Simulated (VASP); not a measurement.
VASP runs on CsPbI3 (space group Pm-3m) share one base input (HSE06 screened hybrid, plane waves, VASP's PBE PAW potentials (set 64)) and change the settings named in each case.

### KPOINTS
```
Automatic mesh
0
Gamma
3 3 3
0 0 0
```

File POSCAR:
```
CsPbI3
1
    6.3347540000     0.0000000000     0.0000000000
    0.0000000000     6.3347540000     0.0000000000
    0.0000000000     0.0000000000     6.3347540000
Cs Pb I
1 1 3
Direct
  0.5000000000   0.5000000000   0.5000000000
  0.0000000000   0.0000000000   0.0000000000
  0.0000000000   0.0000000000   0.5000000000
  0.5000000000   0.0000000000   0.0000000000
  0.0000000000   0.5000000000   0.0000000000
```

INCAR:
```
AEXX=0.25
LMAXMIX=4   ! l cut-off of mixed one-centre charges
LCHARG=.FALSE.
HFSCREEN=0.2   ! 1/Angstrom
NELM=100   ! most electronic steps
LASPH=.TRUE.   ! aspherical one-centre terms
GGA=PE   ! PBE
PREC=Accurate
ISIF=2   ! forces and stress, cell fixed
LHFCALC=.TRUE.
SYSTEM=CsPbI3
ISMEAR=0
PRECFOCK=Fast
SIGMA=0.01
ENCUT=300   ! plane-wave cut-off (eV)
LREAL=.FALSE.
LWAVE=.FALSE.
ALGO=Normal   ! blocked Davidson
ISYM=3
EDIFF=1E-6   ! SCF stop (eV)
```

POTCAR, in this order: Cs_sv Pb_d I (PBE.64 set). Program: vasp_std.

```csv
change,E(σ→0) (eV/atom),pressure (GPa)
base run,-3.3770,-0.25
"AEXX removed, HFSCREEN removed, ISYM removed, LHFCALC removed, PRECFOCK removed",-2.8373,0.10
"HFRCUT = -1, HFSCREEN removed",-3.6932,-0.31
KPOINTS 1×1×1 Γ-centred mesh,-4.1790,-2.47
KPOINTS 2×2×2 Γ-centred mesh,-3.2160,1.07
KPOINTS 4×4×4 Γ-centred mesh,-3.3442,0.11
ENCUT = 180,-3.2447,-9.23
ENCUT = 270,-3.3768,-0.18
KPOINTS 2×2×2 Γ-centred mesh,-3.2160,1.07
EDIFF = 1E-06,-3.3770,-0.25
```
 Energies of different potentials or functionals have different zeros. The base run's 3×3×3 mesh isn't converged for the hybrid: a 4×4×4 mesh moves its pressure from -0.25 to 0.11 GPa, about as much as the change to PBE does, so the pressures here don't show the effect of the functional.  Unless said otherwise, spin-orbit coupling is left out, though it shifts the bands of the heavy elements here.

Left out are runs that ran out of time, are held back, or changed the cell or the kind of run, fixed moments of cells without a moment, rows past the twelfth, gaps on odd meshes, pressures of charged cells and columns that move by less than the noise.

The structure comes from a computed database's CsPbI3 entry; how it stands against other phases isn't given here. The cell was not relaxed at this level, its lattice was scaled by up to 2.5 %.
